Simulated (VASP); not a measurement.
Calculation: RPBE GGA, VASP's PBE PAW potentials (set 64) (plane waves; VASP 6.6.1).

The input files of a VASP run:

KPOINTS:
```
kpoints
0
Gamma
10 10 10
```

### INCAR
```
ALGO  =  Normal
ISMEAR  =  1
LWAVE  =  .FALSE.
ISIF  =  2   # forces and stress, cell fixed
GGA  =  RP
LCHARG  =  .FALSE.
EDIFF  =  1E-7   # SCF stop (eV)
NELM  =  100   # most electronic steps
ENCUT  =  520   # plane-wave cut-off (eV)
LMAXMIX  =  6
SYSTEM  =  HgS
LREAL  =  .FALSE.   # projection in real space or not
PREC  =  Accurate
LASPH  =  .TRUE.
SIGMA  =  0.1   # width (eV)
```

File POSCAR:
```
HgS
1
    0.0000000000     3.0422167235     3.0422167235
    3.0422167235     0.0000000000     3.0422167235
    3.0422167235     3.0422167235     0.0000000000
Hg S
1 1
Direct
  0.0000000000   0.0000000000   0.0000000000
  0.2500000000   0.2500000000   0.2500000000
```

POTCAR, in this order: Hg S (PBE.64 set). Program: vasp_std.

Unless said otherwise, spin-orbit coupling is left out, though it shifts the bands of the heavy elements here.

What does the run give for the energy per atom (σ→0), band gap (on the k-mesh)?

```
Item                                                         Value
------------------------  ----------------------------------------
energy per atom (σ→0)                               -1.936 eV/atom
band gap (on the k-mesh)  none (metal, semimetal or under 0.01 eV)
```

### OSZICAR
```
...
DAV:   9    -0.387104713881E+01    0.18125E-03   -0.26951E-03  1407   0.835E-01    0.847E-02
DAV:  10    -0.387124081816E+01   -0.19368E-03   -0.37160E-04  1272   0.197E-01    0.876E-02
DAV:  11    -0.387131372097E+01   -0.72903E-04   -0.80311E-05  1307   0.956E-02    0.494E-02
DAV:  12    -0.387133206157E+01   -0.18341E-04   -0.56467E-05  1262   0.686E-02    0.120E-02
DAV:  13    -0.387133301533E+01   -0.95376E-06   -0.28145E-06  1507   0.151E-02    0.408E-03
DAV:  14    -0.387133354771E+01   -0.53237E-06   -0.10640E-06  1267   0.760E-03    0.227E-03
DAV:  15    -0.387133356168E+01   -0.13974E-07   -0.83576E-08  1170   0.236E-03
   1 F= -.38713336E+01 E0= -.38713951E+01  d E =0.184693E-03
```

The compound is HgS in the zinc blende structure, metacinnabar; cinnabar is the stable form. It was relaxed first, which changed the volume by +13 %.
